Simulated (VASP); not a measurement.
Calculation: PBE GGA, VASP's PBE PAW potentials (set 64) (plane waves; VASP).

VASP input:

File KPOINTS:
```
Automatic mesh
0
Gamma
6 6 6
0 0 0
```

### INCAR
```
# general
SYSTEM  = SrTe
PREC    = Accurate
ENCUT   = 480
LREAL   = .FALSE.
LASPH   = .TRUE.

# electronic loop
EDIFF   = 1E-7
NELM    = 100
ALGO    = Normal
LMAXMIX = 4

# smearing
ISMEAR  = 0
SIGMA   = 0.05

# functional
GGA     = PE

# ions
IBRION  = 2
NSW     = 40
ISIF    = 3
EDIFFG  = -0.01
PSTRESS = 10

# output
LWAVE   = .FALSE.
LCHARG  = .FALSE.
```

### POSCAR
```
SrTe
1.0
  0.0000000000   3.3298569969   3.3298569969
  3.3298569969   0.0000000000   3.3298569969
  3.3298569969   3.3298569969   0.0000000000
Sr Te
1 1
Cartesian
  0.0000000000   0.0000000000   0.0000000000
  3.3298569969   3.3298569969   3.3298569969
```

POTCAR, in this order: Sr_sv Te (PBE.64 set). Program: vasp_std.

The run wrote:

### OUTCAR
```
 ion  position               nearest neighbor table
   1  0.000  0.000  0.000-   2 3.33   2 3.33   2 3.33   2 3.33   2 3.33   2 3.33
   2  0.500  0.500  0.500-   1 3.33   1 3.33   1 3.33   1 3.33   1 3.33   1 3.33
  LATTYP: Found a face centered cubic cell.
 ALAT       =     6.6597139938
 Subroutine PRICEL returns:
 Original cell was already a primitive cell.
 Subroutine GETGRP returns: Found 48 space group operations
The static configuration has the point symmetry O_h .
The dynamic configuration has the point symmetry O_h .
 Subroutine INISYM returns: Found 48 space group operations
 Subroutine IBZKPT returns following result:
 Found     16 irreducible k-points:

 Following reciprocal coordinates:
            Coordinates               Weight
  0.000000  0.000000  0.000000      1.000000
  0.166667  0.000000  0.000000      8.000000
  0.333333  0.000000  0.000000      8.000000
  0.500000  0.000000  0.000000      4.000000
  0.166667  0.166667  0.000000      6.000000
  0.333333  0.166667  0.000000     24.000000
  0.500000  0.166667  0.000000     24.000000
 -0.333333  0.166667  0.000000     24.000000
 -0.166667  0.166667  0.000000     12.000000
...
```

File OSZICAR:
```
       N       E                     dE             d eps       ncg     rms          rms(c)
DAV:   1     0.670577706693E+02    0.67058E+02   -0.67315E+03   384   0.109E+03
DAV:   2    -0.397737978672E+01   -0.71035E+02   -0.66325E+02   468   0.194E+02
DAV:   3    -0.810302772933E+01   -0.41256E+01   -0.40954E+01   540   0.434E+01
DAV:   4    -0.834923068015E+01   -0.24620E+00   -0.24603E+00   620   0.914E+00
DAV:   5    -0.835119877790E+01   -0.19681E-02   -0.19680E-02   500   0.969E-01    0.152E+01
DAV:   6    -0.825624150999E+01    0.94957E-01   -0.18989E-01   488   0.259E+00    0.919E+00
DAV:   7    -0.826114028775E+01   -0.48988E-02   -0.21574E-01   512   0.315E+00    0.916E-01
DAV:   8    -0.826052989879E+01    0.61039E-03   -0.26065E-02   452   0.821E-01    0.281E-01
DAV:   9    -0.826079258591E+01   -0.26269E-03   -0.90272E-04   504   0.246E-01    0.878E-02
DAV:  10    -0.826097656694E+01   -0.18398E-03   -0.14992E-04   452   0.853E-02    0.226E-02
DAV:  11    -0.826100054930E+01   -0.23982E-04   -0.27645E-05   508   0.359E-02    0.231E-02
DAV:  12    -0.826100096975E+01   -0.42045E-06   -0.21265E-06   508   0.829E-03    0.300E-03
DAV:  13    -0.826100101421E+01   -0.44458E-07   -0.96533E-08   400   0.228E-03
   1 F= -.78001122E+01 E0= -.78001122E+01  d E =-.780011E+01
```

OUTCAR:
```
------------------------ aborting loop because EDIFF is reached ----------------------------------------
  FORCE on cell =-STRESS in cart. coord.  units (eV):
  Direction    XX          YY          ZZ          XY          YZ          ZX
  --------------------------------------------------------------------------------------
  Total        0.4593295      0.4593295      0.4593295     -0.0000000      0.0000000      0.0000000
  in kB        9.9661670      9.9661670      9.9661670     -0.0000000      0.0000000      0.0000000
  external PRESSURE =      -0.0338330 kB  Pullay stress =      10.0000000 kB
  volume of cell :       73.84
      direct lattice vectors                 reciprocal lattice vectors
     0.000000000  3.329856997  3.329856997    -0.150156598  0.150156598  0.150156598
     3.329856997  0.000000000  3.329856997     0.150156598 -0.150156598  0.150156598
     3.329856997  3.329856997  0.000000000     0.150156598  0.150156598 -0.150156598
 POSITION                                       TOTAL-FORCE (eV/Angst)
 -----------------------------------------------------------------------------------
      0.00000      0.00000      0.00000         0.000000     -0.000000      0.000000
      3.32986      3.32986      3.32986        -0.000000      0.000000     -0.000000
 -----------------------------------------------------------------------------------
    total drift:                                0.000000      0.000000      0.000000
  FREE ENERGIE OF THE ION-ELECTRON SYSTEM (eV)
  ---------------------------------------------------
  free  energy   TOTEN  =        -8.2610010142 eV

  energy  without entropy=       -8.2610010142  energy(sigma->0) =       -8.26100101
  enthalpy is  TOTEN    =        -7.8001122066 eV   P V=        0.4608888076

 reached required accuracy - stopping structural energy minimisation
```
(Selected blocks of OUTCAR.)

**OUTCAR**
```
 val. band max:        2.8565798914   @ k =   0.0000   0.0000   0.0000

 cond. band min:       4.5493491226   @ k =   0.5000   0.5000   0.0000


 Fermi energy:         3.1061946516

 k-point     1 :       0.0000    0.0000    0.0000
  band No.  band energies     occupation
      1     -31.8242      2.00000
      2     -13.8166      2.00000
      3     -13.8166      2.00000
      4     -13.8166      2.00000
      5      -7.1239      2.00000
      6       2.8566      2.00000
      7       2.8566      2.00000
      8       2.8566      2.00000
      9       5.7108      0.00000
     10       6.1258      0.00000
     11       6.1258      0.00000
     12       6.1258      0.00000

 k-point     2 :       0.1667    0.0000    0.0000
  band No.  band energies     occupation
      1     -31.8231      2.00000
      2     -13.8494      2.00000
      3     -13.8180      2.00000
      4     -13.8180      2.00000
      5      -6.9762      2.00000
      6       1.8212      2.00000
      7       2.4906      2.00000
      8       2.4906      2.00000
      9       6.0057      0.00000
     10       6.4802      0.00000
     11       6.4802      0.00000
     12       7.0905      0.00000

 k-point     3 :       0.3333    0.0000    0.0000
  band No.  band energies     occupation
      1     -31.8209      2.00000
      2     -13.9131      2.00000
      3     -13.8208      2.00000
      4     -13.8208      2.00000
      5      -6.6576      2.00000
      6       0.5312      2.00000
      7       1.9571      2.00000
      8       1.9571      2.00000
      9       6.2693      0.00000
     10       7.3551      0.00000
     11       7.3551      0.00000
     12       8.5211      0.00000

 k-point     4 :       0.5000    0.0000    0.0000
  band No.  band energies     occupation
      1     -31.8198      2.00000
      2     -13.9440      2.00000
      3     -13.8223      2.00000
      4     -13.8223      2.00000
      5      -6.4831      2.00000
      6       0.0141      2.00000
...
```

Unless said otherwise, spin-orbit coupling is left out, though it shifts the bands of the heavy elements here.

The compound is SrTe in the rock salt structure. The cell was not relaxed at this level.
